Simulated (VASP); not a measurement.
# LaAs (F-43m) in VASP: a series of runs

The runs below take LaAs through single point, with PBEsol.

Everything below comes from runs of VASP 6.6.1. Logs are shortened: lines on timing, memory, paths and dates and some standing lists are left out, and cuts for length are marked.

## 1. The cell of the first run

The structure is cubic, space group F-43m (No. 216). Conventional cell: a = 6.647 Å, b = 6.647 Å, c = 6.647 Å, α = 90.00°, β = 90.00°, γ = 90.00°. La (site symmetry -43m) has 4 As at 2.88 Å within 3.8 Å. As (site symmetry -43m) has 4 La at 2.88 Å within 3.8 Å.

## 2. Single point, PBEsol

Input file INCAR:

```
SYSTEM = LaAs
PREC     = Accurate       ! precision mode
ENCUT    = 500            ! plane-wave cutoff, eV
EDIFF    = 1E-6           ! SCF threshold, eV
ISMEAR   = 0              ! smearing method
SIGMA    = 0.05           ! smearing width, eV
LREAL    = .False.        ! projectors in reciprocal space
LASPH    = .True.         ! aspherical terms in the spheres
NELM     = 200            ! most SCF steps
ALGO     = Normal         ! electronic algorithm
ISIF     = 2              ! what is computed and relaxed
LWAVE    = .False.        ! write WAVECAR
LCHARG   = .True.         ! write CHGCAR
GGA      = PS             ! functional
LELF     = .True.         ! ELF
LVHAR    = .True.       
NBANDS   = 15             ! bands
GGA_COMPAT= .False.      
LMAXMIX  = 6              ! l up to which the mixer works
```

Input file KPOINTS:

```
regular mesh
0
Gamma
  10 10 10
  0 0 0
```

Input file POSCAR:

```
LaAs
1.0
    0.0000000000      3.3235514656      3.3235514656
    3.3235514656      0.0000000000      3.3235514656
    3.3235514656      3.3235514656      0.0000000000
La As
1 1
Direct
    0.0000000000      0.0000000000      0.0000000000
    0.2500000000      0.2500000000      0.2500000000
```

Potentials or basis: VASP PAW PBE potentials, release 64 (La, As).

Launch:

```console
> cat potpaw_PBE.64/La/POTCAR potpaw_PBE.64/As/POTCAR > POTCAR
> mpirun -np 1 vasp_std > vasp.out
```

OUTCAR:

```text
SYSTEM = LaAs
   PREC = Accurate
   ENCUT = 500
   EDIFF = 1E-6
   ISMEAR = 0
   LREAL = .False.
   LASPH = .True.
   NELM = 200
   ISIF = 2
   GGA = PS

 ion  position               nearest neighbor table
   1  0.000  0.000  0.000-   2 2.88   2 2.88   2 2.88   2 2.88
   2  0.250  0.250  0.250-   1 2.88   1 2.88   1 2.88   1 2.88

  LATTYP: Found a face centered cubic cell.
 ALAT       =     6.6471029312

  Lattice vectors:

 A1 = (   0.0000000000,   3.3235514656,   3.3235514656)
 A2 = (   3.3235514656,   0.0000000000,   3.3235514656)
 A3 = (   3.3235514656,   3.3235514656,   0.0000000000)

Analysis of symmetry for initial positions (statically):
=====================================================================
 Subroutine PRICEL returns:
 Original cell was already a primitive cell.

 Routine SETGRP: Setting up the symmetry group for a
 face centered cubic supercell.

 Subroutine GETGRP returns: Found 24 space group operations
 (whereof 24 operations were pure point group operations)
 out of a pool of 48 trial point group operations.

The static configuration has the point symmetry T_d .

Analysis of symmetry for dynamics (positions and initial velocities):
=====================================================================
 Subroutine PRICEL returns:
 Original cell was already a primitive cell.

 Routine SETGRP: Setting up the symmetry group for a
 face centered cubic supercell.

 Subroutine GETGRP returns: Found 24 space group operations
 (whereof 24 operations were pure point group operations)
 out of a pool of 48 trial point group operations.

The dynamic configuration has the point symmetry T_d .

 Subroutine INISYM returns: Found 24 space group operations
 (whereof 24 operations are pure point group operations),
 and found     1 'primitive' translations

----------------------------------------------------------------------------------------

                                     Primitive cell

  volume of cell :      73.4239

  direct lattice vectors                    reciprocal lattice vectors
     0.000000000  3.323551466  3.323551466    -0.150441480  0.150441480  0.150441480
     3.323551466  0.000000000  3.323551466     0.150441480 -0.150441480  0.150441480
     3.323551466  3.323551466  0.000000000     0.150441480  0.150441480 -0.150441480

  length of vectors
     4.700211558  4.700211558  4.700211558     0.260572286  0.260572286  0.260572286

  position of ions in fractional coordinates (direct lattice)
     0.000000000  0.000000000  0.000000000
     0.250000000  0.250000000  0.250000000

  ion indices of the primitive-cell ions
   primitive index   ion index
[... 88 lines left out ...]
   EFERMI =   0.00;   METHOD = LEGACY
   ISMEAR =     0;   SIGMA  =   0.05  broadening in eV -4-tet -1-fermi 0-gaus
   EFERMI_NEDOS =   21; number of points for ismear=-14 and -15
   IALGO  =     38    algorithm
   IMIX   =      4    mixing-type and parameters
     AMIX     =   0.40;   BMIX     =  1.00
     AMIX_MAG =   1.60;   BMIX_MAG =  1.00
  volume/ion in A,a.u.               =      36.71       247.74
  Fermi-wavevector in a.u.,A,eV,Ry     =   0.985150  1.861664 13.204737  0.970521
  Thomas-Fermi vector in A             =   2.116436
   LORBIT       =      0    0 simple, 1 ext, 2 COOP (PROOUT), +10 PAW based schemes
   GGA     = PS    functional components
   LHFCALC =     F    Hartree Fock is set to
   AEXX    =    0.0000 exact exchange contribution
   IVDW    =     0    specifies the selected vdW correction
   LEPSILON=     F    determine dielectric tensor
   LRPA    =     F    only Hartree local field effects (RPA)
 non-spin polarized calculation
 Gauss-broadening in eV      SIGMA  =   0.05
  energy-cutoff  :      500.00
  volume of cell :       73.42
 maximum number of plane-waves:      1892
 NGX is ok and might be reduce to    36
   NGX = 17   NGY = 17   NGZ = 17

 number of electron      16.0000001 magnetization

 Free energy of the ion-electron system (eV)
  ---------------------------------------------------
  ext. energy  EPLUGINS =         0.00000000
  ---------------------------------------------------
  free energy    TOTEN  =       -12.38062359 eV

  energy without entropy =      -12.38062359  energy(sigma->0) =      -12.38062359

 E-fermi :   3.8748     XC(G=0):  -8.5337

 val. band max:        3.6179153917   @ k =  -0.3000   0.5000   0.2000
 cond. band min:       4.9256146286   @ k =  -0.3000   0.5000   0.2000
 fundamental gap:      1.3076992369
 Fermi energy:         3.8748449527

 k-point     1 :       0.0000    0.0000    0.0000
  band No.  band energies     occupation
      1     -28.3034      2.00000
      2     -11.9789      2.00000
      3     -11.9789      2.00000
      4     -11.9789      2.00000
      5      -5.5603      2.00000
      6       2.2917      2.00000
      7       2.2917      2.00000
      8       2.2917      2.00000
      9       5.1259      0.00000
     10       6.4429      0.00000
     11       6.4429      0.00000
     12       6.4429      0.00000
     13       6.5541      0.00000
     14       6.5544      0.00000
[... 401 lines left out ...]
      2     -12.2831      2.00000
      3     -12.0650      2.00000
      4     -12.0560      2.00000
      5      -4.9051      2.00000
      6       1.6393      2.00000
      7       3.1633      2.00000
      8       3.1976      2.00000
      9       5.0945      0.00000
     10       6.2595      0.00000
     11       6.3909      0.00000
     12       6.4984      0.00000
     13       6.5167      0.00000
     14       6.6374      0.00000
     15       6.6990      0.00000

 [... further k-points ...]

------------------------ aborting loop because EDIFF is reached ----------------------------------------

  FORCE on cell =-STRESS in cart. coord.  units (eV):
  Direction    XX          YY          ZZ          XY          YZ          ZX
  --------------------------------------------------------------------------------------
  -------------------------------------------------------------------------------------
  Total        0.7293937      0.7293937      0.7293937      0.0000000     -0.0000000      0.0000000
  in kB       15.9160518     15.9160518     15.9160518      0.0000000     -0.0000000      0.0000000
  external PRESSURE =      15.9160518 kB  Pullay stress =       0.0000000 kB

 VOLUME and BASIS-vectors are now :
 -----------------------------------------------------------------------------
  energy-cutoff  :      500.00
  volume of cell :       73.42
      direct lattice vectors                 reciprocal lattice vectors
     0.000000000  3.323551466  3.323551466    -0.150441480  0.150441480  0.150441480
     3.323551466  0.000000000  3.323551466     0.150441480 -0.150441480  0.150441480
     3.323551466  3.323551466  0.000000000     0.150441480  0.150441480 -0.150441480

 POSITION                                       TOTAL-FORCE (eV/Angst)
 -----------------------------------------------------------------------------------
      0.00000      0.00000      0.00000        -0.000000     -0.000000     -0.000000
      1.66178      1.66178      1.66178         0.000000      0.000000      0.000000
 -----------------------------------------------------------------------------------
    total drift:                                0.000000      0.000000      0.000000

  FREE ENERGIE OF THE ION-ELECTRON SYSTEM (eV)
  ---------------------------------------------------
  free  energy   TOTEN  =       -12.3806235891 eV

  energy  without entropy=      -12.3806235891  energy(sigma->0) =      -12.38062359
```

OSZICAR:

```text
N       E                     dE             d eps       ncg     rms          rms(c)
DAV:   1     0.140016198780E+03    0.14002E+03   -0.54555E+03  1410   0.122E+03
DAV:   2     0.335129510211E+01   -0.13666E+03   -0.12560E+03  1824   0.188E+02
DAV:   3    -0.123568323298E+02   -0.15708E+02   -0.15386E+02  1989   0.106E+02
DAV:   4    -0.130851094942E+02   -0.72828E+00   -0.72489E+00  2673   0.172E+01
DAV:   5    -0.131070347767E+02   -0.21925E-01   -0.21918E-01  1808   0.299E+00    0.406E+00
DAV:   6    -0.124661772731E+02    0.64086E+00   -0.15896E+00  2017   0.494E+00    0.229E+00
DAV:   7    -0.123804018206E+02    0.85775E-01   -0.32959E-01  2431   0.257E+00    0.101E+00
DAV:   8    -0.123801825715E+02    0.21925E-03   -0.52203E-02  2717   0.195E+00    0.239E-01
DAV:   9    -0.123803773470E+02   -0.19478E-03   -0.12732E-02  2746   0.897E-01    0.119E-01
DAV:  10    -0.123804545058E+02   -0.77159E-04   -0.16631E-03  1733   0.218E-01    0.602E-02
DAV:  11    -0.123806080275E+02   -0.15352E-03   -0.73157E-04  2728   0.199E-01    0.259E-02
DAV:  12    -0.123806099038E+02   -0.18763E-05   -0.55016E-05  2343   0.578E-02    0.172E-02
DAV:  13    -0.123806196130E+02   -0.97092E-05   -0.68384E-05  1957   0.563E-02    0.475E-03
DAV:  14    -0.123806232985E+02   -0.36855E-05   -0.30033E-05  2490   0.276E-02    0.500E-03
DAV:  15    -0.123806235891E+02   -0.29054E-06   -0.53137E-07  1456   0.538E-03
   1 F= -.12380624E+02 E0= -.12380624E+02  d E =-.135314E-14
```

It took 1.9 min on 1 thread of Intel Xeon 8259CL, shared host; peak memory 0.25 GiB.

Results:

* Free energy: -12.3806 eV
* Pressure: 1.6 GPa
* Band gap on the k mesh: 1.31 eV

Caveat: the PAW data sets were made with another functional, which shifts forces and pressure a little; spin-orbit coupling is left out, which moves the levels of the heavy elements. A k mesh can miss the band edges.

## 3. Single point, PBEsol (37.09 Å³/atom)

This run uses another cell than the first one, of 37.09 Å³/atom.

Input file INCAR:

```
SYSTEM = LaAs
PREC = Accurate
ENCUT = 500
EDIFF = 1E-6
ISMEAR = 0
SIGMA = 0.05
LREAL = .False.
LASPH = .True.
NELM = 200
ALGO = Normal
ISIF = 2
LWAVE = .False.
LCHARG = .True.
GGA = PS
LELF = .True.
LVHAR = .True.
NBANDS = 15
GGA_COMPAT = .False.
LMAXMIX = 6
```

KPOINTS is that of step 2.

Input file POSCAR:

```
LaAs
1.0
    0.0000000000      3.3348378427      3.3348378427
    3.3348378427      0.0000000000      3.3348378427
    3.3348378427      3.3348378427      0.0000000000
La As
1 1
Direct
    0.0000000000      0.0000000000      0.0000000000
    0.2500000000      0.2500000000      0.2500000000
```

Potentials or basis: VASP PAW PBE potentials, release 64 (La, As).

Launch:

```console
> cat potpaw_PBE.64/La/POTCAR potpaw_PBE.64/As/POTCAR > POTCAR
> mpirun -np 1 vasp_std > vasp.out
```

Run time: 2.1 min. Hardware: 1 thread of Intel Xeon 8259CL, shared host; peak memory 0.25 GiB.

The run converged. Its results:

| Quantity | Value |
| --- | --- |
| Free energy | -12.3869 eV |
| Pressure | 1.1 GPa |
| Band gap on the k mesh | 1.32 eV |

Levels at points of the mesh, in eV from the valence-band top:
| k point | band 4 | band 5 | band 6 | band 7 | band 8 | band 9 | band 10 | band 11 | band 12 | band 13 |
| --- | --- | --- | --- | --- | --- | --- | --- | --- | --- | --- |
| (0.00, 0.00, 0.00) | -15.62 | -9.15 | -1.30 | -1.30 | -1.30 | 1.50 | 2.80 | 2.80 | 2.80 | 2.94 |
| (0.50, 0.00, 0.00) | -15.66 | -8.58 | -1.26 | -0.90 | -0.90 | 2.39 | 2.63 | 2.64 | 2.64 | 2.94 |
| (0.50, 0.50, 0.00) | -15.71 | -8.38 | -2.07 | -0.02 | -0.02 | 1.40 | 2.57 | 2.75 | 2.83 | 2.83 |

Caveat: the PAW data sets were made with another functional, which shifts forces and pressure a little; spin-orbit coupling is left out, which moves the levels of the heavy elements. A k mesh can miss the band edges.

## 4. Single point, PBEsol

This run uses another cell than the first one, of 37.92 Å³/atom.

Input file INCAR:

```
SYSTEM = LaAs
PREC = Accurate ; ENCUT = 500
EDIFF = 1E-6 ; ISMEAR = 0
SIGMA = 0.01 ; LREAL = .FALSE.
LASPH = .TRUE. ; NELM = 200
ALGO = Normal ; ISIF = 2
LWAVE = .FALSE. ; LCHARG = .FALSE.
GGA = PS ; NBANDS = 15
GGA_COMPAT = .FALSE. ; LMAXMIX = 6
```

Input file KPOINTS:

```
regular mesh
0
G
  10 10 10
  0 0 0
```

Input file POSCAR:

```
LaAs
1.0
    0.0000000000      3.3596021713      3.3596021713
    3.3596021713      0.0000000000      3.3596021713
    3.3596021713      3.3596021713      0.0000000000
La As
1 1
Direct
    0.0000000000      0.0000000000      0.0000000000
    0.2500000000      0.2500000000      0.2500000000
```

Launch:

```console
> cat potpaw_PBE.64/La/POTCAR potpaw_PBE.64/As/POTCAR > POTCAR
> mpirun -np 1 vasp_std > vasp.out
```

Run time: 2.2 min. Hardware: 1 thread of Intel Xeon 8259CL, shared host; peak memory 0.25 GiB.

It converged, with:

| Quantity | Value |
| --- | --- |
| Free energy | -12.3928 eV |
| Pressure | 0.0 GPa |
| Band gap on the k mesh | 1.34 eV |

Levels at points of the mesh, in eV from the valence-band top:
| k point | band 4 | band 5 | band 6 | band 7 | band 8 | band 9 | band 10 | band 11 | band 12 | band 13 |
| --- | --- | --- | --- | --- | --- | --- | --- | --- | --- | --- |
| (0.00, 0.00, 0.00) | -15.66 | -9.10 | -1.25 | -1.25 | -1.25 | 1.50 | 2.74 | 2.74 | 2.74 | 2.92 |
| (0.50, 0.00, 0.00) | -15.70 | -8.56 | -1.24 | -0.86 | -0.86 | 2.36 | 2.58 | 2.60 | 2.60 | 2.87 |
| (0.50, 0.50, 0.00) | -15.75 | -8.37 | -2.00 | -0.02 | -0.02 | 1.41 | 2.53 | 2.70 | 2.78 | 2.78 |

Caveat: the PAW data sets were made with another functional, which shifts forces and pressure a little; spin-orbit coupling is left out, which moves the levels of the heavy elements.

## 5. Overview

```tsv
cell	smearing	gap on the mesh (eV)	pressure (GPa)
a = 4.700 Å, angles 60.0°, 2 atoms	gaussian 0.05 eV	1.31	1.6
a = 4.716 Å, angles 60.0°, 2 atoms	gaussian 0.05 eV	1.32	1.1
a = 4.751 Å, angles 60.0°, 2 atoms	gaussian 0.01 eV	1.34	0.0
```

Alike in all rows: task single point; level PBEsol; potentials or basis VASP PAW PBE potentials, release 64 (La, As); no spin polarisation; k mesh 10 × 10 × 10; cutoff (eV) 500.

Caveats: the PAW data sets were made with another functional, which shifts forces and pressure a little; spin-orbit coupling is left out, which moves the levels of the heavy elements.

Total energies depend on the potentials used, so only differences within one code and one set of settings carry meaning.
